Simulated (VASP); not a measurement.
# SnC2 (I4/mmm) in VASP: further runs

One crystal, SnC2, is run at these levels: LDA; tasks: single point, relaxation of cell and atoms.

Program: VASP 6.6.1. These are calculated values, not measurements. Logs are shortened: lines on timing, memory, paths and dates and some standing lists are left out, and cuts for length are marked.

## Step 1: The structure

The structure is tetragonal, space group I4/mmm (No. 139). Conventional cell: a = 3.941 Å, b = 3.941 Å, c = 6.466 Å, α = 90.00°, β = 90.00°, γ = 90.00°. Sn (site symmetry 4/mmm) has 10 C at 2.60 to 2.86 Å as nearest neighbours. C (site symmetry 4mm) is surrounded by 1 C at 1.26 Å.

The cell comes from a database or a generator and needn't be the stable form of this composition.

## Step 2: Single point, LDA (cell and atoms relaxed tightly for response)

Input file INCAR:

```
SYSTEM = SnC2
ALGO = Fast
EDIFF = 1E-6
ENCUT = 520
GGA = CA
ISIF = 2
ISMEAR = 0
LASPH = .True.
LCHARG = .False.
LREAL = .False.
LWAVE = .False.
NBANDS = 18
NELM = 100
PREC = Accurate
SIGMA = 0.01
```

Input file KPOINTS:

```
k-points
0
Gamma
  12 12 12
  0 0 0
```

Input file POSCAR:

```
SnC2
1.0
   -1.9709357220      1.9709357220      3.2327854624
    1.9709357220     -1.9709357220      3.2327854624
    1.9709357220      1.9709357220     -3.2327854624
Sn C
1 2
Direct
    0.0000000000      0.0000000000      0.0000000000
    0.5975419768      0.5975419768      0.0000000000
    0.4024580232      0.4024580232      0.0000000000
```

Potentials or basis: VASP PAW LDA potentials, release 64 (Sn_d, C).

Run with:

```console
cat potpaw_LDA.64/Sn_d/POTCAR potpaw_LDA.64/C/POTCAR > POTCAR
mpirun -np 1 vasp_std > vasp.out
```

OUTCAR:

```text
SYSTEM = SnC2
   EDIFF = 1E-6
   ENCUT = 520
   GGA = CA
   ISIF = 2
   ISMEAR = 0
   LASPH = .True.
   LREAL = .False.
   NELM = 100
   PREC = Accurate

 ion  position               nearest neighbor table
   1  0.000  0.000  0.000-   2 2.60   3 2.60   2 2.86   3 2.86   2 2.86   2 2.86   2 2.86   3 2.86
                             3 2.86   3 2.86
   2  0.598  0.598  0.000-   3 1.26   1 2.60   1 2.86   1 2.86   1 2.86   1 2.86
   3  0.402  0.402  0.000-   2 1.26   1 2.60   1 2.86   1 2.86   1 2.86   1 2.86

  LATTYP: Found a body centered tetragonal cell.
 ALAT       =     3.9418714440
 C/A-ratio  =     1.6402287636

  Lattice vectors:

 A1 = (  -1.9709357220,   1.9709357220,   3.2327854624)
 A2 = (   1.9709357220,  -1.9709357220,   3.2327854624)
 A3 = (   1.9709357220,   1.9709357220,  -3.2327854624)

Analysis of symmetry for initial positions (statically):
=====================================================================
 Subroutine PRICEL returns:
 Original cell was already a primitive cell.

 Routine SETGRP: Setting up the symmetry group for a
 body centered tetragonal supercell.

 Subroutine GETGRP returns: Found 16 space group operations
 (whereof 16 operations were pure point group operations)
 out of a pool of 16 trial point group operations.

The static configuration has the point symmetry D_4h.

Analysis of symmetry for dynamics (positions and initial velocities):
=====================================================================
 Subroutine PRICEL returns:
 Original cell was already a primitive cell.

 Routine SETGRP: Setting up the symmetry group for a
 body centered tetragonal supercell.

 Subroutine GETGRP returns: Found 16 space group operations
 (whereof 16 operations were pure point group operations)
 out of a pool of 16 trial point group operations.

The dynamic configuration has the point symmetry D_4h.

 Subroutine INISYM returns: Found 16 space group operations
 (whereof 16 operations are pure point group operations),
 and found     1 'primitive' translations

----------------------------------------------------------------------------------------

                                     Primitive cell

  volume of cell :      50.2322

  direct lattice vectors                    reciprocal lattice vectors
    -1.970935722  1.970935722  3.232785462     0.000000000  0.253686609  0.154665382
     1.970935722 -1.970935722  3.232785462     0.253686609  0.000000000  0.154665382
     1.970935722  1.970935722 -3.232785462     0.253686609  0.253686609  0.000000000

  length of vectors
     4.268498224  4.268498224  4.268498224     0.297116604  0.297116604  0.358767043

  position of ions in fractional coordinates (direct lattice)
     0.000000000  0.000000000  0.000000000
     0.597541977  0.597541977  0.000000000
     0.402458023  0.402458023  0.000000000

  ion indices of the primitive-cell ions
   primitive index   ion index
                 1           1
                 2           2
                 3           3

----------------------------------------------------------------------------------------

 KPOINTS: k-points

Automatic generation of k-mesh.
 Grid dimensions read from file:
 generate k-points for:   12   12   12

 Generating k-lattice:

  Cartesian coordinates                     Fractional coordinates (reciprocal lattice)
     0.000000000  0.021140551  0.012888782     0.083333333 -0.000000000  0.000000000
     0.021140551  0.000000000  0.012888782    -0.000000000  0.083333333  0.000000000
     0.021140551  0.021140551  0.000000000     0.000000000  0.000000000  0.083333333

  Length of vectors
     0.024759717  0.024759717  0.029897254

  Shift w.r.t. Gamma in fractional coordinates (k-lattice)
     0.000000000  0.000000000  0.000000000

 Subroutine IBZKPT returns following result:
 ===========================================

 Found    163 irreducible k-points:

 Following reciprocal coordinates:
            Coordinates               Weight
  0.000000  0.000000  0.000000      1.000000
  0.083333 -0.000000  0.000000      8.000000
  0.166667  0.000000  0.000000      8.000000
  0.250000  0.000000  0.000000      8.000000
  0.333333 -0.000000  0.000000      8.000000
  0.416667  0.000000  0.000000      8.000000
[... 16 lines left out ...]
  0.500000  0.166667  0.000000     16.000000
 -0.416667  0.166667  0.000000     16.000000
 [... further k-points ...]
   k-points           NKPTS =    163   k-points in BZ     NKDIM =    163   number of bands    NBANDS=     18
   number of dos      NEDOS =    301   number of ions     NIONS =      3
   total plane-waves  NPLWV =  32768
   dimension x,y,z NGX =    32 NGY =   32 NGZ =   32
   dimension x,y,z NGXF=    64 NGYF=   64 NGZF=   64
   ions per type =               1   2
   NGX,Y,Z   is equivalent  to a cutoff of  12.46, 12.46, 12.46 a.u.
   NGXF,Y,Z  is equivalent  to a cutoff of  24.93, 24.93, 24.93 a.u.
 SYSTEM =  SnC2
   PREC   = accura    normal or accurate (medium, high low for compatibility)
   ISTART =      0    job   : 0-new  1-cont  2-samecut
   ICHARG =      2    charge: 1-file 2-atom 10-const
   ISPIN  =      1    spin polarized calculation?
   LNONCOLLINEAR =      F non collinear calculations
   LSORBIT =      F    spin-orbit coupling
   LASPH  =      T    aspherical Exc in radial PAW
   ENCUT  =  520.0 eV  38.22 Ry    6.18 a.u.   7.94  7.94  7.94*2*pi/ulx,y,z
   NELM   =    100;   NELMIN=  2; NELMDL= -5     # of ELM steps
   EDIFF  = 0.1E-05   stopping-criterion for ELM
   LREAL  =      F    real-space projection
   EDIFFG = 0.1E-04   stopping-criterion for IOM
   NSW    =      0    number of steps for IOM
   IBRION =     -1    ionic relax: 0-MD 1-quasi-New 2-CG
   NFREE  =      0    steps in history (QN), initial steepest desc. (CG)
   ISIF   =      2    stress and relaxation
   ISYM   =      2    0-nonsym 1-usesym 2-fastsym
   POTIM  = 0.5000    time-step for ionic-motion
   TEBEG  =    0.0;   TEEND  =   0.0 temperature during run
   PSTRESS=    0.0 pullay stress
   NELECT =      22.0000    total number of electrons
   NUPDOWN=      -1.0000    fix difference up-down
   EMIN   =  10.00;   EMAX   =-10.00  energy-range for DOS
   EFERMI =   0.00;   METHOD = LEGACY
   ISMEAR =     0;   SIGMA  =   0.01  broadening in eV -4-tet -1-fermi 0-gaus
   EFERMI_NEDOS =   21; number of points for ismear=-14 and -15
   IALGO  =     68    algorithm
   IMIX   =      4    mixing-type and parameters
     AMIX     =   0.40;   BMIX     =  1.00
     AMIX_MAG =   1.60;   BMIX_MAG =  1.00
  volume/ion in A,a.u.               =      16.74       112.99
  Fermi-wavevector in a.u.,A,eV,Ry     =   1.243240  2.349384 21.029801  1.545647
  Thomas-Fermi vector in A             =   2.377560
   LORBIT       =      0    0 simple, 1 ext, 2 COOP (PROOUT), +10 PAW based schemes
   GGA     = CA    functional components
   LHFCALC =     F    Hartree Fock is set to
   AEXX    =    0.0000 exact exchange contribution
   IVDW    =     0    specifies the selected vdW correction
   LEPSILON=     F    determine dielectric tensor
   LRPA    =     F    only Hartree local field effects (RPA)
 non-spin polarized calculation
 RMM-DIIS sequential band-by-band and
 Gauss-broadening in eV      SIGMA  =   0.01
  energy-cutoff  :      520.00
  volume of cell :       50.23
 maximum number of plane-waves:      1377
   NGX = 15   NGY = 15   NGZ = 15

 number of electron      21.9999995 magnetization

 Free energy of the ion-electron system (eV)
  ---------------------------------------------------
  ext. energy  EPLUGINS =         0.00000000
  ---------------------------------------------------
  free energy    TOTEN  =       -20.16431097 eV

  energy without entropy =      -20.16431097  energy(sigma->0) =      -20.16431097

 E-fermi :   5.7831     XC(G=0): -10.2499

 val. band max:        5.7277119187   @ k =  -0.1667   0.1667   0.1667
 cond. band min:       5.9580600826   @ k =   0.5000   0.5000   0.0000
 fundamental gap:      0.2303481639
 Fermi energy:         5.7830980974

 k-point     1 :       0.0000    0.0000    0.0000
  band No.  band energies     occupation
      1     -16.0466      2.00000
      2     -16.0171      2.00000
      3     -15.9698      2.00000
      4     -15.9698      2.00000
      5     -15.9570      2.00000
      6      -9.7765      2.00000
[... 10 lines left out ...]
     17      12.1971      0.00000
     18      13.8373      0.00000

 k-point     2 :       0.0833   -0.0000    0.0000
  band No.  band energies     occupation
      1     -16.0453      2.00000
      2     -16.0179      2.00000
      3     -15.9700      2.00000
      4     -15.9692      2.00000
      5     -15.9565      2.00000
      6      -9.7430      2.00000
[... 10 lines left out ...]
     17      12.3874      0.00000
     18      14.2199      0.00000

 k-point     3 :       0.1667    0.0000    0.0000
  band No.  band energies     occupation
      1     -16.0416      2.00000
      2     -16.0204      2.00000
      3     -15.9706      2.00000
      4     -15.9673      2.00000
      5     -15.9548      2.00000
      6      -9.6485      2.00000
[... 10 lines left out ...]
     17      12.7489      0.00000
     18      15.1375      0.00000

 k-point     4 :       0.2500    0.0000    0.0000
  band No.  band energies     occupation
      1     -16.0370      2.00000
      2     -16.0239      2.00000
      3     -15.9718      2.00000
      4     -15.9646      2.00000
      5     -15.9517      2.00000
      6      -9.5121      2.00000
[... 375 lines left out ...]
      4     -15.9611      2.00000
      5     -15.9453      2.00000
      6      -9.1439      2.00000
[... 10 lines left out ...]
     17      14.2938      0.00000
     18      16.3347      0.00000

 k-point    23 :       0.5000    0.1667    0.0000
  band No.  band energies     occupation
      1     -16.0393      2.00000
      2     -16.0214      2.00000
      3     -15.9737      2.00000
      4     -15.9611      2.00000
      5     -15.9438      2.00000
      6      -9.1429      2.00000
[... 10 lines left out ...]
     17      14.5507      0.00000
     18      16.9389      0.00000

 k-point    24 :      -0.4167    0.1667    0.0000
  band No.  band energies     occupation
      1     -16.0383      2.00000
      2     -16.0223      2.00000
      3     -15.9744      2.00000
      4     -15.9621      2.00000
      5     -15.9441      2.00000
      6      -9.2170      2.00000
[... 10 lines left out ...]
     17      14.9552      0.00000
     18      16.8955      0.00000

 [... further k-points ...]

------------------------ aborting loop because EDIFF is reached ----------------------------------------

  FORCE on cell =-STRESS in cart. coord.  units (eV):
  Direction    XX          YY          ZZ          XY          YZ          ZX
  --------------------------------------------------------------------------------------
  -------------------------------------------------------------------------------------
  Total        0.0249136      0.0249136      0.1393001      0.0000000      0.0000000      0.0000000
  in kB        0.7946300      0.7946300      4.4430402      0.0000000      0.0000000      0.0000000
  external PRESSURE =       2.0107667 kB  Pullay stress =       0.0000000 kB

 VOLUME and BASIS-vectors are now :
 -----------------------------------------------------------------------------
  energy-cutoff  :      520.00
  volume of cell :       50.23
      direct lattice vectors                 reciprocal lattice vectors
    -1.970935722  1.970935722  3.232785462     0.000000000  0.253686609  0.154665382
     1.970935722 -1.970935722  3.232785462     0.253686609  0.000000000  0.154665382
     1.970935722  1.970935722 -3.232785462     0.253686609  0.253686609  0.000000000

 POSITION                                       TOTAL-FORCE (eV/Angst)
 -----------------------------------------------------------------------------------
      0.00000      0.00000      0.00000        -0.000000     -0.000000     -0.000000
      0.00000      0.00000      3.86345         0.000000      0.000000      0.088333
      0.00000      0.00000      2.60212         0.000000      0.000000     -0.088333
 -----------------------------------------------------------------------------------
    total drift:                                0.000000      0.000000     -0.000000

  FREE ENERGIE OF THE ION-ELECTRON SYSTEM (eV)
  ---------------------------------------------------
  free  energy   TOTEN  =       -20.1643109730 eV

  energy  without entropy=      -20.1643109730  energy(sigma->0) =      -20.16431097
```

Run time: 51 s. Hardware: 1 thread of Intel Xeon 6975P-C (Granite Rapids), shared host; peak memory 0.25 GiB.

Results:

```yaml
Free_energy: -20.1643 eV
Pressure: 0.2 GPa
Largest_force: 0.088 eV/Å
Band_gap_on_the_k_mesh: 0.23 eV, indirect (least direct gap 1.01 eV)
```

Forces in eV/Å, atoms in the order of the input:
```
Sn   0.000  0.000  0.000
C    0.000  0.000  0.088
C    0.000  0.000 -0.088
```

Stress tensor (GPa, compression positive):
```
0.08 0.00 0.00
0.00 0.08 0.00
0.00 0.00 0.44
```

Caveat: spin-orbit coupling is left out, which moves the levels of the heavy elements. A k mesh can miss the band edges.

(Continued in part 2 of 2.)
